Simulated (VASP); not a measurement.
A convergence study with VASP on Dy (space group no. 194 when undisturbed): a few settings are varied, all else stays as given below, so the limit is that of these other settings. One atom is moved off its site, so that forces are finite.

```yaml
crystal:
  lattice:
    - [1.80398, -3.12458, 0.00000]
    - [1.80398, 3.12458, 0.00000]
    - [0.00000, 0.00000, 5.67825]
  atoms:
    - { symbol: Dy, position: [0.33333, 0.66667, 0.25881], spin: 5.0 }
    - { symbol: Dy, position: [0.66667, 0.33333, 0.75000], spin: 5.0 }
```

All values below come from PBE GGA, VASP's PBE PAW potentials (set 64) (plane waves; VASP). The last row used: 300 eV cut-off, 20×20×11 Γ-centred mesh, tetrahedra with Blöchl corrections, potentials Dy. The moment is the spin moment of the whole two-atom cell, with both atoms' spins started parallel. The open 4f shell is treated with plain PBE, without a Hubbard U or spin–orbit coupling, which is a poor description of localised 4f electrons; the table shows convergence with the mesh only.

```json
[
 {"setting": "5×5×3 mesh", "E (eV/atom)": "-7.7981", "pressure (GPa)": "0.70", "largest force (eV/Å)": "0.192", "moment (μB)": "9.728", "irreducible k-points": "12"},
 {"setting": "6×6×3 mesh", "E (eV/atom)": "-7.8088", "pressure (GPa)": "0.17", "largest force (eV/Å)": "0.189", "moment (μB)": "9.604", "irreducible k-points": "17"},
 {"setting": "7×7×4 mesh", "E (eV/atom)": "…", "pressure (GPa)": "0.55", "largest force (eV/Å)": "…", "moment (μB)": "…", "irreducible k-points": "28"},
 {"setting": "8×8×5 mesh", "E (eV/atom)": "-7.8021", "pressure (GPa)": "0.55", "largest force (eV/Å)": "0.204", "moment (μB)": "9.590", "irreducible k-points": "40"},
 {"setting": "10×10×6 mesh", "E (eV/atom)": "-7.8036", "pressure (GPa)": "0.57", "largest force (eV/Å)": "0.211", "moment (μB)": "9.566", "irreducible k-points": "72"},
 {"setting": "13×13×7 mesh", "E (eV/atom)": "-7.8035", "pressure (GPa)": "0.54", "largest force (eV/Å)": "0.211", "moment (μB)": "9.579", "irreducible k-points": "126"},
 {"setting": "16×16×9 mesh", "E (eV/atom)": "-7.8040", "pressure (GPa)": "0.54", "largest force (eV/Å)": "0.211", "moment (μB)": "9.593", "irreducible k-points": "234"},
 {"setting": "20×20×11 mesh", "E (eV/atom)": "…", "pressure (GPa)": "…", "largest force (eV/Å)": "…", "moment (μB)": "…", "irreducible k-points": "429"}
]
```

Question: Some entries are withheld; supply them.

Answer: 
- 20×20×11 mesh, E (eV/atom): -7.8039
- 20×20×11 mesh, pressure (GPa): 0.59
- 20×20×11 mesh, largest force (eV/Å): 0.213
- 20×20×11 mesh, moment (μB): 9.610
- 7×7×4 mesh, E (eV/atom): -7.8051
- 7×7×4 mesh, largest force (eV/Å): 0.199
- 7×7×4 mesh, moment (μB): 9.511

Left out are rungs that failed or repeat a setting and relaxations that didn't move; long series are thinned to 24 rows.

The structure is a typed Dy crystal (space group no. 194). The cell was not relaxed at this level, it is distorted from the ideal structure. The spin order is the one that the start imposed; others were not tried in this run.
